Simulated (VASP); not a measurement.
These are PBE GGA, VASP's PBE PAW potentials (set 64) (plane waves; VASP) values and carry that method's errors.

Input for VASP

### POSCAR
```
N atom
12.0
  1.0000000000   0.0000000000   0.0000000000
  0.0000000000   1.0416666667   0.0000000000
  0.0000000000   0.0000000000   1.0833333333
N
1
Cartesian
  0.0000000000   0.0000000000   0.0000000000
```

File KPOINTS:
```
Automatic mesh
0
Gamma
1 1 1
0 0 0
```

### INCAR
```
SYSTEM = N atom
PREC = Normal
ENCUT = 520
EDIFF = 1E-6
NELM = 200
ALGO = All
LREAL = .FALSE.
LASPH = .TRUE.
ISMEAR = 0
SIGMA = 0.01
GGA = PE
ISPIN = 2
MAGMOM = 3
LORBIT = 10
LWAVE = .FALSE.
LCHARG = .FALSE.
ISYM = 0
NUPDOWN = 3
```

POTCAR, in this order: N (PBE.64 set). Program: vasp_gam. Read from the step before: WAVECAR.

What VASP printed:

File OUTCAR:
```
 ion  position               nearest neighbor table
   1  0.000  0.000  0.000-
 Subroutine IBZKPT returns following result:
 Found      1 irreducible k-points:

 Following reciprocal coordinates:
            Coordinates               Weight
  0.000000  0.000000  0.000000      1.000000
   k-points           NKPTS =      1   k-points in BZ     NKDIM =      1   number of bands    NBANDS=      8
   number of dos      NEDOS =    301   number of ions     NIONS =      1
   total plane-waves  NPLWV = 392000
   dimension x,y,z NGX =    70 NGY =   70 NGZ =   80
   dimension x,y,z NGXF=   140 NGYF=  140 NGZF=  160
   ions per type =               1
   PREC   = normal    normal or accurate (medium, high low for compatibility)
   ISTART =      1    job   : 0-new  1-cont  2-samecut
   ICHARG =      0    charge: 1-file 2-atom 10-const
   ISPIN  =      2    spin polarized calculation?
   LNONCOLLINEAR =      F non collinear calculations
   LSORBIT =      F    spin-orbit coupling
   INIWAV =      1    electr: 0-lowe 1-rand  2-diag
   ENCUT  =  520.0 eV  38.22 Ry    6.18 a.u.  22.31 23.24 24.17*2*pi/ulx,y,z
   NELM   =    200;   NELMIN=  2; NELMDL=  0     # of ELM steps
   EDIFF  = 0.1E-05   stopping-criterion for ELM
   LREAL  =      F    real-space projection
   NLSPLINE    = F    spline interpolate recip. space projectors
   LMAXMIX     =    2 max onsite mixed and CHGCAR
   VOSKOWN=      0    Vosko Wilk Nusair interpolation
   EDIFFG = 0.1E-04   stopping-criterion for IOM
   NSW    =      0    number of steps for IOM
   NBLOCK =      1;   KBLOCK =      1    inner block; outer block
   IBRION =     -1    ionic relax: 0-MD 1-quasi-New 2-CG
   NFREE  =      0    steps in history (QN), initial steepest desc. (CG)
   ISIF   =      2    stress and relaxation
   ISYM   =      0    0-nonsym 1-usesym 2-fastsym
   TEIN   =    0.0    initial temperature
   TEBEG  =    0.0;   TEEND  =   0.0 temperature during run
   SMASS  =  -3.00    Nose mass-parameter (am)
   PSTRESS=    0.0 pullay stress
   NELECT =       5.0000    total number of electrons
   EFERMI =   0.00;   METHOD = LEGACY
   ISMEAR =     0;   SIGMA  =   0.01  broadening in eV -4-tet -1-fermi 0-gaus
   IALGO  =     58    algorithm
   LDIAG  =      T    sub-space diagonalisation (order eigenvalues)
   IMIX   =      4    mixing-type and parameters
     AMIX     =   0.40;   BMIX     =  1.00
     AMIX_MAG =   1.60;   BMIX_MAG =  1.00
     AMIN     =   0.10
   GGA     = PE    functional components
   VOSKOWN =     0    Vosko Wilk Nusair interpolation
   LHFCALC =     F    Hartree Fock is set to
   LHFONE  =     F    Hartree Fock one center treatment
   AEXX    =    0.0000 exact exchange contribution
   IVDW    =     0    specifies the selected vdW correction
   LEPSILON=     F    determine dielectric tensor
   LRPA    =     F    only Hartree local field effects (RPA)
  energy-cutoff  :      520.00
  volume of cell :     1950.00
      direct lattice vectors                 reciprocal lattice vectors
    12.000000000  0.000000000  0.000000000     0.083333333  0.000000000  0.000000000
     0.000000000 12.500000000  0.000000000     0.000000000  0.080000000  0.000000000
     0.000000000  0.000000000 13.000000000     0.000000000  0.000000000  0.076923077
 k-point     1 :   0.0000 0.0000 0.0000  plane waves:   26244
 maximum number of plane-waves:     26244
```

**OSZICAR**
```
       N       E                     dE             d eps       ncg     rms           ort
SDA:   1    -0.312399585346E+01   -0.31240E+01    0.00000E+00     8   0.964E-09   0.000E+00
SDA:   2    -0.312399585401E+01   -0.54939E-09   -0.63634E-09     8   0.378E-09  -0.499E-09
   1 F= -.31239959E+01 E0= -.31239959E+01  d E =-.125017E-13  mag=     3.0000
```

**OUTCAR**
```
------------------------ aborting loop because EDIFF is reached ----------------------------------------
  FORCE on cell =-STRESS in cart. coord.  units (eV):
  Direction    XX          YY          ZZ          XY          YZ          ZX
  --------------------------------------------------------------------------------------
  Total       -0.0160558     -0.0139324     -0.0167899     -0.0000000      0.0000000      0.0000000
  in kB       -0.0131919     -0.0114473     -0.0137951     -0.0000000      0.0000000      0.0000000
  external PRESSURE =      -0.0128114 kB  Pullay stress =       0.0000000 kB
  volume of cell :     1950.00
      direct lattice vectors                 reciprocal lattice vectors
    12.000000000  0.000000000  0.000000000     0.083333333  0.000000000  0.000000000
     0.000000000 12.500000000  0.000000000     0.000000000  0.080000000  0.000000000
     0.000000000  0.000000000 13.000000000     0.000000000  0.000000000  0.076923077
 POSITION                                       TOTAL-FORCE (eV/Angst)
 -----------------------------------------------------------------------------------
      0.00000      0.00000      0.00000         0.000000      0.000000      0.000000
 -----------------------------------------------------------------------------------
    total drift:                                0.000000      0.000000      0.000000
  FREE ENERGIE OF THE ION-ELECTRON SYSTEM (eV)
  ---------------------------------------------------
  free  energy   TOTEN  =        -3.1239958540 eV

  energy  without entropy=       -3.1239958540  energy(sigma->0) =       -3.12399585

 total charge

# of ion       s       p       d       tot
------------------------------------------
    1        1.364   1.907   0.000   3.271

 magnetization (x)

# of ion       s       p       d       tot
------------------------------------------
    1        0.039   1.907   0.000   1.946
```
(Selected blocks of OUTCAR.)

OUTCAR:
```
 val. band max:       -8.2537857580   @ k =   0.0000   0.0000   0.0000

 cond. band min:      -4.0857517447   @ k =   0.0000   0.0000   0.0000


 Fermi energy:        -8.2016682285

 spin component 1

 k-point     1 :       0.0000    0.0000    0.0000
  band No.  band energies     occupation
      1     -19.8356      1.00000
      2      -8.2539      1.00000
      3      -8.2539      1.00000
      4      -8.2538      1.00000
      5      -0.3630      0.00000
      6       0.5136      0.00000
      7       0.6514      0.00000
      8       0.7088      0.00000

 Fermi energy:       -15.1482258630

 spin component 2

 k-point     1 :       0.0000    0.0000    0.0000
  band No.  band energies     occupation
      1     -15.2585      1.00000
      2      -4.0858      0.00000
      3      -4.0857      0.00000
      4      -4.0857      0.00000
      5      -0.0213      0.00000
      6       0.8568      0.00000
      7       0.8966      0.00000
      8       0.9596      0.00000
```

The atom is in its ground-state configuration, 2s² 2p³ with three unpaired p electrons (a quartet).

The cell is a free atom in a box.
